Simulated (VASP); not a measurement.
Level of theory: PBE GGA + U (Dudarev), VASP's PBE PAW potentials (set 64) (plane waves; VASP 6.6.1).

VASP ran on this input.

File KPOINTS:
```
Automatic mesh
0
Gamma
8 16 16
0 0 0
```

**INCAR**
```
! general
SYSTEM    = CoO
PREC      = Accurate
ENCUT     = 520   ! plane-wave cut-off (eV)
LREAL     = .False.
LASPH     = .True.   ! aspherical one-centre terms

! electronic loop
EDIFF     = 1E-6   ! SCF stop (eV)
NELM      = 100
ALGO      = Normal   ! blocked Davidson
LMAXMIX   = 4   ! l cut-off of mixed one-centre charges

! smearing
ISMEAR    = 0   ! Gaussian
SIGMA     = 0.05

! functional
GGA       = PE

! spin
ISPIN     = 2

! DFT+U
LDAU      = .True.
LDAUTYPE  = 2   ! Dudarev
LDAUL     = 2 -1
LDAUU     = 3.32 0
LDAUJ     = 0 0
LDAUPRINT = 1

! ions
ISIF      = 2

! output
LWAVE     = .False.
LCHARG    = .False.
LORBIT    = 11   ! lm-projected
```

POSCAR:
```
CoO
1
    3.0375306744     1.7537201416     4.8389587684
   -1.5187653372     0.8768600708     2.4194793842
   -0.0000000000    -1.7537191412     2.4194793872
Co O
2 2
Direct
  0.0000000000   0.0000000000   0.0000000000
  0.5000000000   0.0000000000   0.0000000000
  0.2500000000   0.5000000000   0.5000000000
  0.7500000000   0.5000000000   0.5000000000
```

POTCAR, in this order: Co O (PBE.64 set). Program: vasp_std. The INCAR's line for the spin-polarised start is left out here.

What VASP printed:

OSZICAR:
```
       N       E                     dE             d eps       ncg     rms          rms(c)
DAV:   1     0.256444967702E+03    0.25644E+03   -0.14777E+04 42408   0.194E+03
DAV:   2     0.893804485954E+01   -0.24751E+03   -0.23319E+03 43146   0.394E+02
DAV:   3    -0.250452203445E+02   -0.33983E+02   -0.32491E+02 50314   0.166E+02
DAV:   4    -0.264615143810E+02   -0.14163E+01   -0.13921E+01 49292   0.347E+01
DAV:   5    -0.265094552489E+02   -0.47941E-01   -0.47786E-01 55049   0.597E+00    0.217E+01
DAV:   6    -0.232616292481E+02    0.32478E+01   -0.54941E+01 65026   0.122E+02    0.249E+01
DAV:   7    -0.224804899641E+02    0.78114E+00   -0.17046E+01 51592   0.840E+01    0.110E+01
DAV:   8    -0.229800218929E+02   -0.49953E+00   -0.29216E+00 60077   0.201E+01    0.715E+00
DAV:   9    -0.229873642479E+02   -0.73424E-02   -0.14792E+00 72628   0.235E+01    0.323E+00
DAV:  10    -0.236541180111E+02   -0.66675E+00   -0.12512E+00 63341   0.162E+01    0.283E+00
DAV:  11    -0.236930611029E+02   -0.38943E-01   -0.43983E-02 46628   0.209E+00    0.273E+00
DAV:  12    -0.240444121946E+02   -0.35135E+00   -0.22837E-01 66980   0.827E+00    0.171E+00
DAV:  13    -0.241654891143E+02   -0.12108E+00   -0.43984E-02 63497   0.393E+00    0.110E+00
DAV:  14    -0.242285035496E+02   -0.63014E-01   -0.23229E-02 65939   0.268E+00    0.728E-01
DAV:  15    -0.242713382752E+02   -0.42835E-01   -0.17820E-02 65304   0.333E+00    0.401E-01
DAV:  16    -0.242831419866E+02   -0.11804E-01   -0.10319E-02 66221   0.209E+00    0.131E-01
DAV:  17    -0.242838822626E+02   -0.74028E-03   -0.15118E-03 59137   0.515E-01    0.927E-02
DAV:  18    -0.242842739931E+02   -0.39173E-03   -0.21064E-04 68082   0.421E-01    0.588E-02
DAV:  19    -0.242844353187E+02   -0.16133E-03   -0.19827E-04 66584   0.359E-01    0.162E-02
DAV:  20    -0.242844450575E+02   -0.97388E-05   -0.52646E-05 58983   0.114E-01    0.904E-03
DAV:  21    -0.242844507347E+02   -0.56772E-05   -0.56360E-06 54744   0.599E-02    0.642E-03
DAV:  22    -0.242844541246E+02   -0.33899E-05   -0.17293E-06 28238   0.383E-02    0.412E-03
DAV:  23    -0.242844563310E+02   -0.22064E-05   -0.33676E-06 43621   0.333E-02    0.341E-03
DAV:  24    -0.242844571022E+02   -0.77128E-06   -0.51821E-07 25351   0.184E-02
   1 F= -.24284457E+02 E0= -.24284457E+02  d E =-.237681E-17  mag=    -0.0000
```

File OUTCAR:
```
------------------------ aborting loop because EDIFF is reached ----------------------------------------
  FORCE on cell =-STRESS in cart. coord.  units (eV):
  Direction    XX          YY          ZZ          XY          YZ          ZX
  --------------------------------------------------------------------------------------
  Total        0.2797712      0.2345337      1.3769044      0.0391770      0.2297831      0.3972606
  in kB       11.5928332      9.7183348     57.0545660      1.6233711      9.5214844     16.4612241
  external PRESSURE =      26.1219114 kB  Pullay stress =       0.0000000 kB
  volume of cell :       38.67
      direct lattice vectors                 reciprocal lattice vectors
     3.037530674  1.753720142  4.838958768     0.164607391  0.095036104  0.068885330
    -1.518765337  0.876860071  2.419479384    -0.329214782  0.190072208  0.137770659
     0.000000000 -1.753719141  2.419479387     0.000000000 -0.380144416  0.137770738
 POSITION                                       TOTAL-FORCE (eV/Angst)
 -----------------------------------------------------------------------------------
      0.00000      0.00000      0.00000        -0.000000      0.000000     -0.000000
      1.51877      0.87686      2.41948         0.000000     -0.000000      0.000000
      0.00000      0.00000      3.62922         0.000000      0.000000     -0.000000
      1.51877      0.87686      6.04870         0.000000     -0.000000     -0.000000
 -----------------------------------------------------------------------------------
    total drift:                               -0.000000     -0.000000      0.000000
  FREE ENERGIE OF THE ION-ELECTRON SYSTEM (eV)
  ---------------------------------------------------
  free  energy   TOTEN  =       -24.2844571022 eV

  energy  without entropy=      -24.2844571022  energy(sigma->0) =      -24.28445710

 total charge

# of ion       s       p       d       tot
------------------------------------------
    1        0.301   0.365   7.145   7.811
    2        0.301   0.365   7.145   7.811
    3        1.554   3.452   0.000   5.007
    4        1.554   3.452   0.000   5.007
--------------------------------------------------
tot          3.711   7.634  14.290  25.635

 magnetization (x)

# of ion       s       p       d       tot
------------------------------------------
    1        0.005   0.001   2.652   2.658
    2       -0.005  -0.001  -2.652  -2.658
    3        0.000   0.000   0.000   0.000
    4        0.000   0.000   0.000   0.000
--------------------------------------------------
tot          0.000   0.000   0.000   0.000
```
(Selected blocks of OUTCAR.)

File OUTCAR:
```
 val. band max:        6.9116535427   @ k =   0.0000   0.0000   0.0000

 cond. band min:       9.2198697631   @ k =   0.5000   0.0000  -0.0000


 Fermi energy:         7.1858579229

 spin component 1

 k-point     1 :       0.0000    0.0000    0.0000
  band No.  band energies     occupation
      1     -11.8523      1.00000
      2     -10.5933      1.00000
      3      -0.0768      1.00000
      4       1.6176      1.00000
      5       1.6391      1.00000
      6       2.7691      1.00000
      7       3.9236      1.00000
      8       4.1819      1.00000
      9       4.7019      1.00000
     10       5.1989      1.00000
     11       5.2241      1.00000
     12       5.4031      1.00000
     13       5.6561      1.00000
     14       6.0759      1.00000
     15       6.9117      1.00000
     16       9.2482      0.00000
     17       9.2605      0.00000
     18      10.3382      0.00000
     19      10.8118      0.00000

 k-point     2 :       0.1250    0.0000   -0.0000
  band No.  band energies     occupation
      1     -11.8111      1.00000
      2     -10.6500      1.00000
      3       0.0599      1.00000
      4       1.6356      1.00000
      5       1.6657      1.00000
      6       2.7727      1.00000
      7       3.9263      1.00000
      8       4.0307      1.00000
      9       4.4688      1.00000
     10       4.9698      1.00000
     11       5.0798      1.00000
     12       5.5949      1.00000
     13       5.9127      1.00000
     14       6.0732      1.00000
     15       6.8902      1.00000
     16       9.2441      0.00000
     17       9.5618      0.00000
     18      10.3057      0.00000
     19      10.7804      0.00000

 k-point     3 :       0.2500    0.0000   -0.0000
  band No.  band energies     occupation
      1     -11.6917      1.00000
      2     -10.8067      1.00000
      3       0.4531      1.00000
      4       1.6809      1.00000
      5       1.7353      1.00000
...
```

The run starts with opposite moments on the two Co atoms and none on O, so it gives one antiferromagnetic order; other orders aren't compared here.

The structure comes from a computed database's CoO entry (R-3m); how it stands against other phases isn't given here. The cell was held fixed in this run and isn't at equilibrium for this magnetic order and level: a large stress is left, most of all along z.
